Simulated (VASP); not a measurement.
Output of a VASP run:

OSZICAR:
```
       N       E                     dE             d eps       ncg     rms          rms(c)
DAV:   1     0.100956768409E+02    0.10096E+02   -0.41404E+03  3296   0.903E+02
DAV:   2    -0.132390070231E+02   -0.23335E+02   -0.22511E+02  5008   0.111E+02
DAV:   3    -0.135058132111E+02   -0.26681E+00   -0.26681E+00  3992   0.154E+01
DAV:   4    -0.135064121171E+02   -0.59891E-03   -0.59891E-03  5296   0.741E-01
DAV:   5    -0.135064125642E+02   -0.44709E-06   -0.44709E-06  4016   0.141E-02    0.709E+00
DAV:   6    -0.129198260418E+02    0.58659E+00   -0.16194E+00  3544   0.689E+00    0.387E+00
DAV:   7    -0.128338608720E+02    0.85965E-01   -0.23903E-01  5024   0.301E+00    0.130E+00
DAV:   8    -0.128257015978E+02    0.81593E-02   -0.28507E-02  3496   0.116E+00    0.216E-01
DAV:   9    -0.128260077910E+02   -0.30619E-03   -0.51875E-04  5208   0.207E-01    0.119E-01
DAV:  10    -0.128262051440E+02   -0.19735E-03   -0.30650E-04  3616   0.138E-01    0.283E-02
DAV:  11    -0.128262142203E+02   -0.90763E-05   -0.11644E-05  5120   0.298E-02    0.302E-02
DAV:  12    -0.128262152093E+02   -0.98907E-06   -0.35476E-06  3352   0.127E-02
   1 F= -.12826215E+02 E0= -.12826215E+02  d E =-.420633E-07
```

### OUTCAR
```
------------------------ aborting loop because EDIFF is reached ----------------------------------------
  FORCE on cell =-STRESS in cart. coord.  units (eV):
  Direction    XX          YY          ZZ          XY          YZ          ZX
  --------------------------------------------------------------------------------------
  Total        0.4623092      0.1447654     -0.9373389      0.0000000     -0.6657491      0.0000000
  in kB       31.2401061      9.7823885    -63.3397917      0.0000000    -44.9873676      0.0000000
  external PRESSURE =      -7.4390990 kB  Pullay stress =       0.0000000 kB
  volume of cell :       23.71
      direct lattice vectors                 reciprocal lattice vectors
     0.000000000  2.270331000  2.330720000    -0.223176625  0.220232204  0.214525983
     2.240378000  0.000000000  2.330720000     0.223176625 -0.220232204  0.214525983
     2.240378000  2.270331000  0.000000000     0.223176625  0.220232204 -0.214525983
  FREE ENERGIE OF THE ION-ELECTRON SYSTEM (eV)
  ---------------------------------------------------
  free  energy   TOTEN  =       -12.8262152093 eV

  energy  without entropy=      -12.8262151673  energy(sigma->0) =      -12.82621519
```
(Selected blocks of OUTCAR.)

**POSCAR**
```
BP
1
    0.0000000000     2.2703310000     2.3307200000
    2.2403780000     0.0000000000     2.3307200000
    2.2403780000     2.2703310000     0.0000000000
B P
1 1
Direct
  0.0000000000   0.0000000000   0.0000000000
  0.2282860000   0.2717140000   0.2717140000
```

### Question
Reconstruct the remaining input files.

### Answer
Several could match; the one computed here: the input of the run itself, PBE GGA, plane waves, VASP's PBE PAW potentials (set 64).

**KPOINTS**
```
Automatic mesh
0
Gamma
9 9 9
0 0 0
```

**INCAR**
```
! general
SYSTEM = BP
PREC   = Accurate
ENCUT  = 520   ! plane-wave cut-off (eV)
LREAL  = .FALSE.
LASPH  = .TRUE.

! electronic loop
EDIFF  = 1E-6
NELM   = 100   ! most electronic steps
ALGO   = Normal

! smearing
ISMEAR = 0
SIGMA  = 0.05

! functional
GGA    = PE

! ions
ISIF   = 2

! output
LWAVE  = .FALSE.
LCHARG = .FALSE.
```

POTCAR, in this order: B P (PBE.64 set). Program: vasp_std.

The compound is BP in the zinc blende structure. The cell was not relaxed at this level, atoms are displaced from their ideal sites.
